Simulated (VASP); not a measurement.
Method: PBE GGA, VASP's PBE PAW potentials (set 64) (plane waves; VASP).

The input files of a VASP run:

POSCAR:
```
V3Si
4.6134050
  1.0000000000   0.0000000000   0.0000000000
  0.0000000000   1.0000000000   0.0000000000
  0.0000000000   0.0000000000   1.0000000000
V Si
6 2
Direct
  0.2500000000   0.0000000000   0.5000000000
  0.7500000000   0.0000000000   0.5000000000
  0.5000000000   0.7500000000   0.0000000000
  0.5000000000   0.2500000000   0.0000000000
  0.0000000000   0.5000000000   0.7500000000
  0.0000000000   0.5000000000   0.2500000000
  0.0000000000   0.0000000000   0.0000000000
  0.5000000000   0.5000000000   0.5000000000
```

### INCAR
```
# general
SYSTEM   =  V3Si
PREC     =  Accurate
ENCUT    =  300   # plane-wave cut-off (eV)
LREAL    =  F
LASPH    =  T   # aspherical one-centre terms

# electronic loop
EDIFF    =  1E-6   # SCF stop (eV)
NELM     =  100
ALGO     =  Normal   # blocked Davidson
LMAXMIX  =  4   # l cut-off of mixed one-centre charges

# smearing
ISMEAR   =  -1   # Fermi-Dirac
SIGMA    =  0.1   # width (eV)

# functional
GGA      =  PE   # PBE

# spin
ISPIN    =  2   # spin-polarised

# ions
ISIF     =  2   # forces and stress, cell fixed

# output
LWAVE    =  F
LCHARG   =  F
LORBIT   =  11   # lm-projected
```

KPOINTS:
```
Automatic mesh
0
Gamma
3 3 3
0 0 0
```

POTCAR, in this order: V_sv Si (PBE.64 set). Program: vasp_std. The INCAR's line for the spin-polarised start is left out here.

Task: What will the output report for the number of irreducible k-points (NKPTS), largest plane-wave count, number of space-group operations, FFT grid (NGX, NGY, NGZ)?

Result: 
```
Quantity                                      Result
--------------------------------------  ------------
number of irreducible k-points (NKPTS)             4
largest plane-wave count                        1189
number of space-group operations                  48
FFT grid (NGX, NGY, NGZ)                28 × 28 × 28
```

The structure comes from a computed database's V3Si entry; how it stands against other phases isn't given here. The cell was not relaxed at this level and is compressed: the run gives a pressure of about 12 GPa. The k-mesh is coarse (spacing up to 0.45 per Å, 2π included), so energies from this run may not be converged in it; the counts above are fixed by the set-up. The run is one of a series of settings (KPOINTS 3×3×3 Γ-centred mesh against the base run), some of them coarse on purpose.
